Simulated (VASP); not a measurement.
VASP runs on TiCo (CsCl type) share one base input (PBE GGA, plane waves, VASP's PBE PAW potentials (set 64)) and change the settings named in each case.

### INCAR
```
# general
SYSTEM  = TiCo
PREC    = Accurate
ENCUT   = 400
LREAL   = F
LASPH   = T

# electronic loop
EDIFF   = 1E-6
NELM    = 100
ALGO    = Normal
LMAXMIX = 4

# smearing
ISMEAR  = 1
SIGMA   = 0.1

# functional
GGA     = PE

# ions
ISIF    = 2

# output
LWAVE   = F
LCHARG  = F
```

File KPOINTS:
```
K-points
0
G
11 11 11
0 0 0
```

**POSCAR**
```
TiCo
1.0
  3.0114220000   0.0000000000   0.0000000000
  0.0000000000   3.0177400000   0.0000000000
  0.0000000000   0.0000000000   3.0244450000
Ti Co
1 1
Direct
  0.0000000000   0.0000000000   0.0000000000
  0.5309000000   0.5000000000   0.5000000000
```

POTCAR, in this order: Ti_sv Co (PBE.64 set). Program: vasp_std.

```json
[
 {"change": "base run", "E(σ→0) (eV/atom)": "-7.7916", "pressure (GPa)": "-7.99", "largest force (eV/Å)": "0.325", "−TS (eV)": "0.0004"},
 {"change": "LDAU = .TRUE., LDAUJ = 0 0, LDAUL = 2 2, LDAUTYPE = 2, LDAUU = 1.0 1.0", "E(σ→0) (eV/atom)": "-6.9449", "pressure (GPa)": "[?]", "largest force (eV/Å)": "[?]", "−TS (eV)": "0.0003"},
 {"change": "LDAU = .TRUE., LDAUJ = 0 0, LDAUL = 2 2, LDAUTYPE = 2, LDAUU = 2.0 2.0", "E(σ→0) (eV/atom)": "-6.1128", "pressure (GPa)": "-6.64", "largest force (eV/Å)": "0.356", "−TS (eV)": "0.0003"},
 {"change": "LDAU = .TRUE., LDAUJ = 0 0, LDAUL = 2 2, LDAUTYPE = 2, LDAUU = 3.0 3.0", "E(σ→0) (eV/atom)": "-5.2961", "pressure (GPa)": "-6.01", "largest force (eV/Å)": "0.372", "−TS (eV)": "0.0003"},
 {"change": "LDAU = .TRUE., LDAUJ = 0 0, LDAUL = 2 2, LDAUTYPE = 2, LDAUU = 4.0 4.0", "E(σ→0) (eV/atom)": "-4.4957", "pressure (GPa)": "-5.42", "largest force (eV/Å)": "0.388", "−TS (eV)": "0.0003"},
 {"change": "LDAU = .TRUE., LDAUJ = 0 0, LDAUL = 2 2, LDAUTYPE = 2, LDAUU = 5.0 5.0", "E(σ→0) (eV/atom)": "-3.7125", "pressure (GPa)": "-4.60", "largest force (eV/Å)": "0.408", "−TS (eV)": "-0.0001"},
 {"change": "LDAU = .TRUE., LDAUJ = 0 0, LDAUL = 2 2, LDAUTYPE = 2, LDAUU = 6.0 6.0", "E(σ→0) (eV/atom)": "-2.9470", "pressure (GPa)": "-4.05", "largest force (eV/Å)": "0.417", "−TS (eV)": "0.0000"},
 {"change": "LDAU = .TRUE., LDAUJ = 0 0, LDAUL = 2 2, LDAUTYPE = 2, LDAUU = 8.0 8.0", "E(σ→0) (eV/atom)": "-1.4744", "pressure (GPa)": "-2.45", "largest force (eV/Å)": "0.451", "−TS (eV)": "-0.0008"},
 {"change": "LDAU = .TRUE., LDAUJ = 0 0, LDAUL = 2 2, LDAUTYPE = 2, LDAUU = 5.0 5.0, LMAXMIX = 2", "E(σ→0) (eV/atom)": "-3.7125", "pressure (GPa)": "-4.55", "largest force (eV/Å)": "0.407", "−TS (eV)": "0.0000"}
]
```

### Question
Fill in the missing entries.

### Answer

- LDAU = .TRUE., LDAUJ = 0 0, LDAUL = 2 2, LDAUTYPE = 2, LDAUU = 1.0 1.0, pressure (GPa): -7.34
- LDAU = .TRUE., LDAUJ = 0 0, LDAUL = 2 2, LDAUTYPE = 2, LDAUU = 1.0 1.0, largest force (eV/Å): 0.340

Energies of different potentials or functionals have different zeros.

Left out are runs that ran out of time, are held back, or changed the cell or the kind of run, fixed moments of cells without a moment, rows past the twelfth, gaps on odd meshes, pressures of charged cells and columns that move by less than the noise.

The compound is TiCo in the CsCl type structure. The cell was not relaxed at this level, it is distorted from the ideal structure. The run is not spin-polarised, so no magnetic state was tried. The electron count is odd and the run is not spin-polarised, which forces a metal.
